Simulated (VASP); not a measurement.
VASP runs on HgSe (space group R3m) share one base input (PBE GGA, plane waves, VASP's PBE PAW potentials (set 64)) and change the settings named in each case.

### INCAR
```
# general
SYSTEM   =  HgSe
PREC     =  Accurate
ENCUT    =  300   # plane-wave cut-off (eV)
LREAL    =  F   # projection in real space or not
LASPH    =  T

# electronic loop
EDIFF    =  1E-6   # SCF stop (eV)
NELM     =  100
ALGO     =  Normal
LMAXMIX  =  6   # l cut-off of mixed one-centre charges

# smearing
ISMEAR   =  -1
SIGMA    =  0.1

# functional
GGA      =  PE

# ions
ISIF     =  2   # forces and stress, cell fixed

# output
LWAVE    =  F
LCHARG   =  F
```

**POSCAR**
```
HgSe
1
    2.0083160000     1.1595020000     3.4372240000
   -2.0083160000     1.1595020000     3.4372240000
    0.0000000000    -2.3190040000     3.4372240000
Hg Se
1 1
Direct
  0.7624000000   0.7624000000   0.7624000000
  0.2376000000   0.2376000000   0.2376000000
```

File KPOINTS:
```
Automatic mesh
0
Gamma
5 5 5
0 0 0
```

POTCAR, in this order: Hg Se (PBE.64 set). Program: vasp_std.

```json
[
 {"change": "base run", "E(σ→0) (eV/atom)": "-1.8477", "pressure (GPa)": "2.31", "−TS (eV)": "-0.0413"},
 {"change": "GGA = PS", "E(σ→0) (eV/atom)": "-2.2689", "pressure (GPa)": "(withheld)", "−TS (eV)": "-0.0417"},
 {"change": "GGA_COMPAT = .FALSE., LNONCOLLINEAR = .TRUE., LSORBIT = .TRUE., MAGMOM = 0.0 0.0 0.0 0.0 0.0 0.0, program vasp_ncl", "E(σ→0) (eV/atom)": "-1.9921", "pressure (GPa)": "1.93", "−TS (eV)": "-0.0404"},
 {"change": "KPOINTS 7×7×7 Γ-centred mesh", "E(σ→0) (eV/atom)": "-1.8510", "pressure (GPa)": "2.29", "−TS (eV)": "-0.0276"}
]
```

Task: Complete the blanks.

Result: 
- GGA = PS, pressure (GPa): -1.72

Energies of different potentials or functionals have different zeros. Unless said otherwise, spin-orbit coupling is left out, though it shifts the bands of the heavy elements here.

Left out are runs that ran out of time, are held back, or changed the cell or the kind of run, fixed moments of cells without a moment, rows past the twelfth, gaps on odd meshes, pressures of charged cells and columns that move by less than the noise.

The structure was generated: HgSe was put into an ordered model structure, which need not be its known phase. The cell was not relaxed at this level. −TS is not converged at the 5×5×5 mesh, so its small shifts with functional or spin-orbit coupling mean little.
